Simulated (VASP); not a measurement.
## From one sheet to two: 1T-HfS2 monolayer

What are the lattice, gap and band positions of 1T-HfS2 monolayer, and what does a second sheet change?

Program: VASP 6.6.1. Level of theory: PBE with D3(BJ); plane waves and PAW (Hf, S), in the first sound run; inputs show where later runs differ. Results are calculated unless marked as measured.

This is a report of a sequence of runs, with most program output left out.

## 1. Set-up

The cell holds 3 atoms: 1 Hf and 2 S. Its edges and angles: a = 3.640 Å, b = 3.640 Å, c = 22.000 Å, α = 90.0°, β = 90.0°, γ = 120.0°. Vacuum lies along c.

## 2. Relaxing the monolayer

The sheet's cell relaxes in its plane with the atoms, while the vacuum is kept.

INCAR reads:

```
SYSTEM = HfS2
PREC = Normal
ENCUT = 350
EDIFF = 1E-06
NELM = 120
ISMEAR = 0
SIGMA = 0.03
LREAL = .FALSE.
ALGO = Normal
GGA = PE
IVDW = 12
NBANDS = 14
LASPH = .TRUE.
LORBIT = 11
LWAVE = .FALSE.
LCHARG = .FALSE.
KPAR = 4
IBRION = 2
NSW = 50
ISIF = 3
EDIFFG = -0.015
POTIM = 0.4
IDIPOL = 3
LDIPOL = .TRUE.
DIPOL = 0.5 0.5 0.5
LATTICE_CONSTRAINTS = .TRUE. .TRUE. .FALSE.
```

POSCAR reads:

```
HfS2
1.0
    3.6400000000      0.0000000000      0.0000000000
   -1.8200000000      3.1523324698      0.0000000000
    0.0000000000      0.0000000000     22.0000000000
Hf S
1 2
Direct
    0.0000000000      0.0000000000      0.5000000000
    0.3333333333      0.6666666667      0.4318181818
    0.6666666667      0.3333333333      0.5681818182
```

KPOINTS reads:

```
Automatic mesh
0
Gamma
12 12 1
0 0 0
```

Potentials, in the order of the species: Hf and S (PBE family, release 64).

Started as:

```sh
> mpirun -np 4 vasp_std
```

Run time: 71 s. Hardware: 4 MPI ranks of AMD EPYC 7R43, shared host; peak memory 0.76 GiB.

The gap is read on the k-mesh alone, so it is an upper bound where the band edges lie off the mesh. The data set Hf keeps the semicore shell frozen, which is cheaper and a little less accurate. The run keeps the 12 symmetry operations of its start, so it cannot find a distortion of lower symmetry.

Step by step:

| step | energy less that of the first step (eV) | largest force (eV/Å) | pressure (GPa) | volume (Å³) |
| --- | --- | --- | --- | --- |
| 1 | 0.0000 | 0.7394 | -1.28 | 252.44 |
| 2 | -0.0384 | 0.0935 | 0.60 | 240.24 |
| 3 | -0.0483 | 0.1792 | -0.03 | 243.91 |
| 4 | -0.0513 | 0.1266 | -0.02 | 244.85 |
| 5 | -0.0543 | 0.0033 | 0.01 | 247.19 |

| cell as run | before | after | change |
| --- | --- | --- | --- |
| a (Å) | 3.640 | 3.602 | -1.0 % |
| b (Å) | 3.640 | 3.602 | -1.0 % |

The atoms that moved most (Å, along periodic axes as changes of fractional coordinates times the final cell, across vacuum about the mean position):

| atom | dx | dy | dz | length |
| --- | --- | --- | --- | --- |
| S2 | 0.000 | 0.000 | 0.045 | 0.045 |
| S3 | 0.000 | 0.000 | -0.045 | 0.045 |

The relaxed structure:

```xyz
3
Lattice="3.6020 0.0000 0.0000 -1.8010 3.1194 0.0000 0.0000 0.0000 22.0000" Properties=species:S:1:pos:R:3
Hf    0.0000    0.0000   11.0000
S     0.0000    2.0796    9.5452
S     1.8010    1.0398   12.4548
```

Numbers from this step:

- electronic cycles: 70
- electrons: 16
- free energy (TOTEN): -23.64 eV
- Fermi energy: -3.564 eV
- metallic: no
- dipole moment: 0, 0, 0 e·Å
- gap on the k-mesh: 1.175 eV
- least direct gap on the k-mesh: 2.043 eV

The run ended after 5 ionic steps, 0.054 eV below its first step, once forces and stress met EDIFFG = -0.015.

## 3. A second relaxation

The plane waves were chosen for the start cell, so the relaxation is repeated from its end.

Edit INCAR of step 2 so:

```diff
@@ -18,3 +18,3 @@
 IBRION = 2
-NSW = 50
+NSW = 30
 ISIF = 3
```

POSCAR reads:

```
HfS2
1.0
    3.6019805965      0.0000000000      0.0000000000
   -1.8009902983      3.1194067006      0.0000000000
    0.0000000000      0.0000000000     22.0000000000
Hf S
1 2
Direct
    0.0000000000      0.0000000000      0.5000000000
    0.3333333333      0.6666666667      0.4338716141
    0.6666666667      0.3333333333      0.5661283859
```

KPOINTS is that of step 2.

Started as:

```sh
> mpirun -np 4 vasp_std
```

Wall time 18 s (4 MPI ranks); peak memory 0.66 GiB.

Little changed from the start: no atom moved by 0.005 Å and no cell edge by 0.1 %.

This step gave:

* electronic cycles: 21
* gap on the k-mesh: 1.176 eV

The start already met the threshold, so nothing moved.

## 4. Potential and states of the slab

A static run writes the electrostatic potential without exchange and correlation (LVHAR), which is flat in the vacuum and gives the level to count from. The dipole correction cancels the field that unlike faces would set up across the vacuum.

INCAR reads:

```
SYSTEM = HfS2
PREC = Normal
ENCUT = 350
EDIFF = 1E-06
NELM = 120
ISMEAR = 0
SIGMA = 0.03
LREAL = .FALSE.
ALGO = Fast
GGA = PE
IVDW = 12
NBANDS = 14
LASPH = .TRUE.
LORBIT = 11
LWAVE = .FALSE.
LCHARG = .TRUE.
IDIPOL = 3
LDIPOL = .TRUE.
DIPOL = 0.5 0.5 0.5
LVHAR = .TRUE.
LVACPOTAV = .TRUE.
NEDOS = 1500
LELF = .TRUE.
```

POSCAR is that of step 3.

KPOINTS is that of step 3.

KPOINTS_OPT reads:

```
Line mode
14
Line-mode
Reciprocal
  0.00000000   0.00000000   0.00000000 GAMMA
  0.50000000   0.00000000   0.00000000 M

  0.50000000   0.00000000   0.00000000 M
  0.33333333   0.33333333   0.00000000 K

  0.33333333   0.33333333   0.00000000 K
  0.00000000   0.00000000   0.00000000 GAMMA
```

Started as:

```sh
> mpirun -np 4 vasp_std
```

Wall time 31 s (4 MPI ranks); peak memory 0.5 GiB.

This step gave:

```yaml
electronic_cycles: 22
fermi_energy: -3.581 eV
least_gap_on_mesh_and_path: 1.176 eV
least_direct_gap_on_mesh_and_path: 2.044 eV
vacuum_levels: 2.604, 2.604 eV
ionisation_potentials_of_the_upper_and_lower_face: 6.314, 6.314 eV
electron_affinities_of_the_upper_and_lower_face: 5.139, 5.139 eV
```

The electronic bands at the labelled points (eV, zero at the valence-band top; v1 is the highest filled band, c1 the lowest empty one):

| point | v4 | v3 | v2 | v1 | c1 | c2 | c3 | c4 |
| --- | --- | --- | --- | --- | --- | --- | --- | --- |
| Γ | -2.62 | -0.97 | 0.00 | 0.00 | 2.04 | 2.04 | 2.73 | 5.34 |
| 0.46 of the way | -2.40 | -2.29 | -0.85 | -0.56 | 1.67 | 3.23 | 3.56 | 4.97 |
| M | -2.44 | -2.38 | -1.35 | -1.05 | 1.18 | 4.17 | 4.29 | 6.27 |
| 0.46 of the way | -2.40 | -2.30 | -1.91 | -1.41 | 1.96 | 3.98 | 3.99 | 5.67 |
| K | -3.49 | -1.93 | -1.93 | -1.84 | 2.82 | 3.61 | 3.61 | 5.96 |
| 0.46 of the way | -2.77 | -2.17 | -1.74 | -0.71 | 2.39 | 2.67 | 4.23 | 5.02 |
| Γ | -2.62 | -0.97 | 0.00 | 0.00 | 2.04 | 2.04 | 2.73 | 5.34 |

Of the projections kept (Hf, S), the largest for each band there; the rest of the weight can lie on other orbitals:

| point | v4 | v3 | v2 | v1 | c1 | c2 | c3 | c4 |
| --- | --- | --- | --- | --- | --- | --- | --- | --- |
| Γ | Hf 0.54 | S 0.97 | S 0.94 | S 0.94 | Hf 0.98 | Hf 0.98 | Hf 0.88 | S 0.60 |
| M | S 0.52 | S 0.58 | S 0.86 | S 0.83 | Hf 0.84 | Hf 1.00 | Hf 0.97 | Hf 0.58 |
| K | S 0.57 | S 0.68 | S 0.68 | S 0.77 | Hf 0.99 | Hf 0.81 | Hf 0.81 | Hf 0.87 |
| Γ | Hf 0.54 | S 0.97 | S 0.94 | S 0.94 | Hf 0.98 | Hf 0.98 | Hf 0.88 | S 0.60 |

Zero at the Fermi level. Planar average of the electrostatic potential against height:

height (Å), planar average of the electrostatic potential (eV) and a bar from the least value:
```
        0        6.2 ##############################
        1        6.2 ##############################
        2        6.2 ##############################
        3        6.2 ##############################
        4        6.2 ##############################
        5        6.2 ##############################
        6        6.2 ##############################
        7        6.2 ##############################
        8        5.9 #############################
        9       -1.5 #############
       10       -7.5 
       11       -7.0 #
       12       -7.5 
       13       -1.5 #############
       14        5.9 #############################
       15        6.2 ##############################
       16        6.2 ##############################
       17        6.2 ##############################
       18        6.2 ##############################
       19        6.2 ##############################
       20        6.2 ##############################
       21        6.2 ##############################
```

Density of states in the PAW spheres, an atom over height of the layer and energy from the Fermi level.

Ten even steps from '_' (0.00 states/eV) to '@' (1.31 states/eV), each cell a mean:
```
______
______
______
==..==
++--++
++--++
::::::
##@@##
**@@**
::--::
++%%++
::--::
::--::
..::..
______
______
______
______
______
______
______
______
```
Columns: height of the layer (Å) from 9.5 to 12.5; rows upwards: energy from the Fermi level (eV) from -7.9 to 0.5.

ELF in the ca plane at fractional y = 0.000, with atoms of Hf within 0.2 Å of it. It is the smooth field of the valence electrons, not physical close to the nuclei.

Ten even steps from '0' (0.00) to '9' (0.79), each cell a mean:
```
00000000000000000001100000001100000000000000
00000000000000000124542100245431000300000000
00000000000001002468885212588864100100000000
00000000000000013689998424799987425000000000
00000000000000424799998534899997420000000000
00000000000000012579997313799975310000000000
00000000000002001246664101367642100000000000
00000000000001000012211000112210000000000000
00000000001100000000000000000000000000100000
```
Columns run along c (16.0 Å, from fractional 0.10 to 0.83 of the cell), rows up along a (3.6 Å). Atoms in or near the plane, at fractional coordinates: Hf at (0.50, 0.00).

Valence density in the ca plane at fractional y = 0.000, with atoms of Hf within 0.2 Å of it. It is the smooth field of the valence electrons, not physical close to the nuclei.

Values in e/Å³, 5 rows by 16 columns, each cell a mean:
```
0.00 0.00 0.00 0.00 0.00 0.00 0.03 0.11 0.18 0.18 0.09 0.02 0.00 0.00 0.00 0.00
0.00 0.00 0.00 0.00 0.00 0.01 0.08 0.27 0.19 0.22 0.25 0.05 0.00 0.00 0.00 0.00
0.00 0.00 0.00 0.00 0.00 0.01 0.12 0.38 0.21 0.25 0.35 0.07 0.00 0.00 0.00 0.00
0.00 0.00 0.00 0.00 0.00 0.00 0.06 0.22 0.19 0.21 0.20 0.04 0.00 0.00 0.00 0.00
0.00 0.00 0.00 0.00 0.00 0.00 0.02 0.09 0.17 0.16 0.08 0.02 0.00 0.00 0.00 0.00
```
Columns run along c (16.0 Å, from fractional 0.10 to 0.83 of the cell), rows up along a (3.6 Å). Atoms in or near the plane, at fractional coordinates: Hf at (0.50, 0.00).

The map of layer states is cut here 0.5 eV above the Fermi level, so it leaves out the states above that.

The vacuum level lies 6.31 eV above the highest filled level at the upper face; both faces agree, as the slab has next to no dipole.

The program found no field-free point at its default tolerance, but its printed level agrees with the flat part of the planar average.

## 5. The slab in a field, field -0.1

A field across the slab, with the atoms held, gives the electronic response: the dipole changes linearly with the field, and the energy has a linear term from the slab's own dipole and a quadratic one from its polarisability.

Edit INCAR of step 4 so:

```diff
@@ -15,3 +15,4 @@
 LWAVE = .FALSE.
-LCHARG = .TRUE.
+LCHARG = .FALSE.
+KPAR = 4
 IDIPOL = 3
@@ -19,5 +20,2 @@
 DIPOL = 0.5 0.5 0.5
-LVHAR = .TRUE.
-LVACPOTAV = .TRUE.
-NEDOS = 1500
-LELF = .TRUE.
+EFIELD = -0.1
```

POSCAR is that of step 4.

KPOINTS is that of step 4.

Started as:

```sh
> mpirun -np 4 vasp_std
```

Elapsed: 19 s, on 4 MPI ranks; peak memory 0.63 GiB.

Numbers from this step:

```yaml
fermi_energy: -3.528 eV
dipole_moment: 0, 0, -0.02925 e·Å
least_direct_gap_on_the_k_mesh: 2.044 eV
```

VASP counts the dipole in electrons times Å, so a positive number points the physical dipole along −c. A positive EFIELD is likewise a physical field along −c.

Energy at zero smearing: -23.64215 eV.

## 6. The slab in a field, field 0.1

Edit INCAR of step 5 so:

```diff
@@ -20,2 +20,2 @@
 DIPOL = 0.5 0.5 0.5
-EFIELD = -0.1
+EFIELD = 0.1
```

POSCAR is that of step 5.

KPOINTS is that of step 5.

Started as:

```sh
> mpirun -np 4 vasp_std
```

Elapsed: 14 s, on 4 MPI ranks; peak memory 0.66 GiB; 51 s of CPU time.

This step gave:

- Fermi energy: -3.542 eV
- dipole moment: 0, 0, 0.02924 e·Å

Energy at zero smearing: -23.64215 eV.

## 7. With spin-orbit coupling

This step: PBE with D3(BJ), spin-orbit coupling; plane waves and PAW (Hf, S) (VASP 6.6.1).

For heavy elements spin-orbit coupling shifts the highest filled levels.

Edit INCAR of step 6 so:

```diff
@@ -11,5 +11,9 @@
 IVDW = 12
-NBANDS = 14
+LNONCOLLINEAR = .TRUE.
+MAGMOM = 0 0 0 0 0 0 0 0 0
+NBANDS = 28
+GGA_COMPAT = .FALSE.
 LASPH = .TRUE.
-LORBIT = 11
+LSORBIT = .TRUE.
+LMAXMIX = 4
 LWAVE = .FALSE.
@@ -20,2 +24 @@
 DIPOL = 0.5 0.5 0.5
-EFIELD = 0.1
```

POSCAR is that of step 6.

KPOINTS is that of step 6.

KPOINTS_OPT is that of step 4.

Started as:

```sh
> mpirun -np 4 vasp_ncl
```

It took 95 s on 4 MPI ranks; peak memory 1.6 GiB; 6.3 min of CPU time.

This step gave:

```
free energy (TOTEN)               : -23.72 eV
Fermi energy                      : -3.467 eV
least gap on mesh and path        : 1.111 eV
least direct gap on mesh and path : 1.947 eV
dipole moment                     : 0, 0, 0 e·Å
```

On-site spin-orbit energy by atom:

| atom | on-site spin-orbit energy (eV) |
| --- | --- |
| Hf1 | -0.159 |
| S2 | -0.003 |
| S3 | -0.003 |

The electronic bands at the labelled points (eV, zero at the valence-band top; v1 is the highest filled band, c1 the lowest empty one):

| point | v4 | v3 | v2 | v1 | c1 | c2 | c3 | c4 |
| --- | --- | --- | --- | --- | --- | --- | --- | --- |
| Γ | -0.13 | -0.13 | 0.00 | 0.00 | 1.95 | 1.95 | 1.98 | 1.98 |
| 0.46 of the way | -0.93 | -0.93 | -0.61 | -0.61 | 1.61 | 1.61 | 3.14 | 3.14 |
| M | -1.46 | -1.46 | -1.09 | -1.09 | 1.11 | 1.11 | 4.01 | 4.01 |
| 0.46 of the way | -1.98 | -1.98 | -1.47 | -1.47 | 1.88 | 1.88 | 3.79 | 3.79 |
| K | -1.99 | -1.99 | -1.88 | -1.88 | 2.74 | 2.74 | 3.43 | 3.43 |
| 0.46 of the way | -1.80 | -1.80 | -0.77 | -0.77 | 2.31 | 2.31 | 2.61 | 2.61 |
| Γ | -0.13 | -0.13 | 0.00 | 0.00 | 1.95 | 1.95 | 1.98 | 1.98 |

The path shows an indirect gap of 1.11 eV (valence top at Γ, conduction bottom at M). The least direct gap is 1.95 eV.

## 8. A rigid stacking

This step: PBE with D3(BJ); plane waves and PAW (Hf, S) (VASP 6.6.1).

System of this step: bilayer of 1T-HfS2 monolayer. The cell holds 6 atoms: 2 Hf and 4 S. Cell: a = 3.602 Å, b = 3.602 Å, c = 25.919 Å, α = 90.0°, β = 90.0°, γ = 120.0°. upper sheet same orientation, shifted by (0.00, 0.00). Vacuum lies along c.

Two rigid sheets are set at a typed distance in several high-symmetry stackings, to find where to start. The upper sheet is shifted or turned in the plane and never flipped over.

INCAR reads:

```
SYSTEM = HfS2
PREC = Normal
ENCUT = 350
EDIFF = 1E-05
NELM = 120
ISMEAR = 0
SIGMA = 0.03
LREAL = .FALSE.
ALGO = Fast
GGA = PE
IVDW = 12
NBANDS = 22
LASPH = .TRUE.
LORBIT = 11
LWAVE = .FALSE.
LCHARG = .FALSE.
KPAR = 4
IDIPOL = 3
LDIPOL = .TRUE.
DIPOL = 0.5 0.5 0.5
```

POSCAR reads:

```
HfS2
1.0
    3.6019805965      0.0000000000      0.0000000000
   -1.8009902983      3.1194067006      0.0000000000
    0.0000000000      0.0000000000     25.9192979592
Hf S
2 4
Direct
    0.0000000000      0.0000000000      0.3840699900
    0.0000000000      0.0000000000      0.6159300100
    0.3333333300      0.6666666700      0.3279409800
    0.6666666700      0.3333333300      0.4401990000
    0.3333333300      0.6666666700      0.5598010000
    0.6666666700      0.3333333300      0.6720590200
```

KPOINTS is that of step 7.

Started as:

```sh
> mpirun -np 4 vasp_std
```

Elapsed: 28 s, on 4 MPI ranks; peak memory 0.77 GiB; 1.8 min of CPU time.

Numbers from this step:

```yaml
electronic_cycles: 19
electrons: 32
free_energy_toten: -47.54 eV
fermi_energy: -1.735 eV
gap_on_the_k_mesh: 1.115 eV
least_direct_gap_on_the_k_mesh: 2.019 eV
```

Energy at zero smearing: -47.53844 eV.

## 9. A rigid stacking

INCAR is that of step 8.

POSCAR reads:

```
HfS2
1.0
    3.6019805965      0.0000000000      0.0000000000
   -1.8009902983      3.1194067006      0.0000000000
    0.0000000000      0.0000000000     25.9192979592
Hf S
2 4
Direct
    0.0000000000      0.0000000000      0.3840699900
    0.3333333300      0.6666666700      0.6159300100
    0.3333333300      0.6666666700      0.3279409800
    0.6666666700      0.3333333300      0.4401990000
    0.6666666700      0.3333333300      0.5598010000
    0.0000000000      1.0000000000      0.6720590200
```

KPOINTS is that of step 8.

Started as:

```sh
> mpirun -np 4 vasp_std
```

Wall time 30 s (4 MPI ranks); peak memory 0.72 GiB; 1.9 min of CPU time.

Energy at zero smearing: -47.44022 eV.

## 10. A rigid stacking

INCAR is that of step 9.

POSCAR reads:

```
HfS2
1.0
    3.6019805965      0.0000000000      0.0000000000
   -1.8009902983      3.1194067006      0.0000000000
    0.0000000000      0.0000000000     25.9192979592
Hf S
2 4
Direct
    0.0000000000      0.0000000000      0.3840699900
    0.6666666700      0.3333333300      0.6159300100
    0.3333333300      0.6666666700      0.3279409800
    0.6666666700      0.3333333300      0.4401990000
    1.0000000000      0.0000000000      0.5598010000
    0.3333333300      0.6666666700      0.6720590200
```

KPOINTS is that of step 9.

Started as:

```sh
> mpirun -np 4 vasp_std
```

Wall time 28 s (4 MPI ranks); peak memory 0.75 GiB.

Energy at zero smearing: -47.52028 eV.

## 11. A rigid stacking

INCAR is that of step 10.

POSCAR reads:

```
HfS2
1.0
    3.6019805965      0.0000000000      0.0000000000
   -1.8009902983      3.1194067006      0.0000000000
    0.0000000000      0.0000000000     25.9192979592
Hf S
2 4
Direct
    0.0000000000      0.0000000000      0.3840699900
    0.0000000000      0.0000000000      0.6159300100
    0.3333333300      0.6666666700      0.3279409800
    0.6666666700      0.3333333300      0.4401990000
    0.6666666700      0.3333333300      0.5598010000
    0.3333333300      0.6666666700      0.6720590200
```

KPOINTS is that of step 10.

Started as:

```sh
> mpirun -np 4 vasp_std
```

Elapsed: 30 s, on 4 MPI ranks; peak memory 0.74 GiB.

Energy at zero smearing: -47.44085 eV.

## 12. A rigid stacking

INCAR is that of step 11.

POSCAR reads:

```
HfS2
1.0
    3.6019805965      0.0000000000      0.0000000000
   -1.8009902983      3.1194067006      0.0000000000
    0.0000000000      0.0000000000     25.9192979592
Hf S
2 4
Direct
    0.0000000000      0.0000000000      0.3840699900
    0.3333333300      0.6666666700      0.6159300100
    0.3333333300      0.6666666700      0.3279409800
    0.6666666700      0.3333333300      0.4401990000
    0.0000000000      1.0000000000      0.5598010000
    0.6666666700      0.3333333300      0.6720590200
```

KPOINTS is that of step 11.

Started as:

```sh
> mpirun -np 4 vasp_std
```

Run time: 24 s. Hardware: 4 MPI ranks; peak memory 0.77 GiB.

Energy at zero smearing: -47.52883 eV.

## 13. Relaxing the bilayer

The lowest stacking relaxes at the monolayer's lattice.

Edit INCAR of step 12 so:

```diff
@@ -3,3 +3,3 @@
 ENCUT = 350
-EDIFF = 1E-05
+EDIFF = 1E-06
 NELM = 120
@@ -17,2 +17,8 @@
 KPAR = 4
+IBRION = 2
+NSW = 50
+ISIF = 2
+EDIFFG = -0.015
+POTIM = 0.4
+MAXMIX = 40
 IDIPOL = 3
```

POSCAR reads:

```
HfS2
1.0
    3.6019805965      0.0000000000      0.0000000000
   -1.8009902983      3.1194067006      0.0000000000
    0.0000000000      0.0000000000     25.9192979592
Hf S
2 4
Direct
    0.0000000000      0.0000000000      0.3840699900
    0.0000000000      0.0000000000      0.6159300100
    0.3333333300      0.6666666700      0.3279409800
    0.6666666700      0.3333333300      0.4401990000
    0.3333333300      0.6666666700      0.5598010000
    0.6666666700      0.3333333300      0.6720590200
```

KPOINTS is that of step 12.

Started as:

```sh
> mpirun -np 4 vasp_std
```

Run time: 4.4 min. Hardware: 4 MPI ranks; peak memory 0.84 GiB; 17 min of CPU time.

The steps of the relaxation:

| step | energy less that of the first step (eV) | largest force (eV/Å) |
| --- | --- | --- |
| 1 | 0.0000 | 0.0450 |
| 2 | -0.0002 | 0.0360 |
| 3 | -0.0005 | 0.0714 |
| 4 | -0.0007 | 0.0715 |
| 5 | -0.0010 | 0.0701 |
| 6 | -0.0016 | 0.0689 |
| 7 | -0.0025 | 0.0688 |
| 8 | -0.0025 | 0.1572 |
| 9 | -0.0027 | 0.1110 |
| 10 | -0.0029 | 0.1116 |
| 11 | -0.0035 | 0.1099 |
| 12 | -0.0045 | 0.1092 |
| 13 | -0.0063 | 0.1048 |
| 14 | -0.0089 | 0.0930 |
| 15 | -0.0075 | 0.1124 |
| 16 | -0.0094 | 0.1062 |
| 17 | -0.0105 | 0.0349 |
| 18 | -0.0106 | 0.0217 |
| 19 | -0.0107 | 0.0243 |
| 20 | -0.0107 | 0.0099 |

The atoms that moved most (Å):

| atom | dx | dy | dz | length |
| --- | --- | --- | --- | --- |
| S3 | 0.000 | 0.000 | 0.117 | 0.117 |
| S6 | 0.000 | 0.000 | -0.117 | 0.117 |
| Hf2 | 0.000 | 0.000 | -0.116 | 0.116 |
| Hf1 | 0.000 | 0.000 | 0.116 | 0.116 |
| S4 | 0.000 | 0.000 | 0.113 | 0.113 |
| S5 | 0.000 | 0.000 | -0.113 | 0.113 |

The relaxed structure:

```xyz
6
Lattice="3.6020 0.0000 0.0000 -1.8010 3.1194 0.0000 0.0000 0.0000 25.9193" Properties=species:S:1:pos:R:3
Hf    0.0000    0.0000   10.0705
Hf    0.0000    0.0000   15.8488
S     0.0000    2.0796    8.6165
S     1.8010    1.0398   11.5227
S     0.0000    2.0796   14.3966
S     1.8010    1.0398   17.3028
```

This step gave:

| Property | Result |
| --- | --- |
| electronic cycles | 200 |
| free energy (TOTEN) | -47.55 eV |
| Fermi energy | -1.736 eV |
| dipole moment | 0, 0, 0 e·Å |
| gap on the k-mesh | 1.114 eV |
| least direct gap on the k-mesh | 2.002 eV |

The run ended after 20 ionic steps, 0.011 eV below its first step, once the forces on the free atoms met EDIFFG = -0.015.

(Continued in part 2 of 2.)

[Lines on the potential files, build, host, timing and source positions are cut from VASP's logs without a mark.]

[Logs are printed without paths, hosts, clocks, repeated set-up lines and the standing remarks that a program may print on its own settings, such as how far it seeks lower states.]

[Hosts, paths, dates, database ids (printed as entryN), source tags and the programs' standing remarks are cut or masked in the printed files.]

[Runs that stopped without an error message from VASP are left out.]

[In band tables of VASP the shares of atoms and orbitals are scaled to a sum of 1 inside the atoms' spheres.]
